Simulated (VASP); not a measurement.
Calculation: PBEsol GGA, VASP's PBE PAW potentials (set 64) (plane waves; VASP).

A VASP calculation is set up with these files.

**KPOINTS**
```
Automatic mesh
0
Gamma
5 5 5
0 0 0
```

**INCAR**
```
LWAVE=.FALSE.
ALGO=Normal   # blocked Davidson
LREAL=.FALSE.   # projection in real space or not
GGA=PS
ISMEAR=-1
ENCUT=300   # plane-wave cut-off (eV)
EDIFF=1E-6   # SCF stop (eV)
LMAXMIX=4
LASPH=.TRUE.   # aspherical one-centre terms
SIGMA=0.136
SYSTEM=GeP3
NELM=100   # most electronic steps
ISIF=2
PREC=Accurate
LCHARG=.FALSE.
```

POSCAR:
```
GeP3
1
    3.5694600000     2.0608280000     3.4853470000
   -3.5694600000     2.0608280000     3.4853470000
    0.0000000000    -4.1216560000     3.4853470000
Ge P
2 6
Direct
  0.7365300000   0.7365300000   0.7365300000
  0.2634700000   0.2634700000   0.2634700000
  0.2106850000   0.2106850000   0.7317700000
  0.7893150000   0.7893150000   0.2682300000
  0.7317700000   0.2106850000   0.2106850000
  0.2682300000   0.7893150000   0.7893150000
  0.2106850000   0.7317700000   0.2106850000
  0.7893150000   0.2682300000   0.7893150000
```

POTCAR, in this order: Ge_d P (PBE.64 set). Program: vasp_std.

At this cut-off the stress carries a Pulay error, which pulls relaxed volumes low.

Q: Estimate the energy per atom (σ→0), pressure, band gap (on the k-mesh).

A: 
The energy per atom (σ→0) is -5.561 eV/atom. The band gap (on the k-mesh) is none (metal, semimetal or under 0.01 eV) and the pressure comes out as -5.36 GPa.

OSZICAR:
```
...
DAV:   6    -0.446092714982E+02    0.23034E+00   -0.37892E-01  1816   0.405E+00    0.640E+00
DAV:   7    -0.445446908425E+02    0.64581E-01   -0.23191E-01  1612   0.224E+00    0.784E-01
DAV:   8    -0.445420966567E+02    0.25942E-02   -0.33505E-02  1704   0.131E+00    0.323E-01
DAV:   9    -0.445422146680E+02   -0.11801E-03   -0.28301E-03  1630   0.250E-01    0.146E-01
DAV:  10    -0.445422301436E+02   -0.15476E-04   -0.24298E-04  1768   0.956E-02    0.572E-02
DAV:  11    -0.445422435054E+02   -0.13362E-04   -0.42325E-05  1692   0.498E-02    0.114E-02
DAV:  12    -0.445422430980E+02    0.40733E-06   -0.50681E-06  1432   0.109E-02
   1 F= -.44542243E+02 E0= -.44485372E+02  d E =-.113742E+00
```

The structure comes from a computed database's GeP3 entry (R-3m); how it stands against other phases isn't given here. The cell was not relaxed at this level.
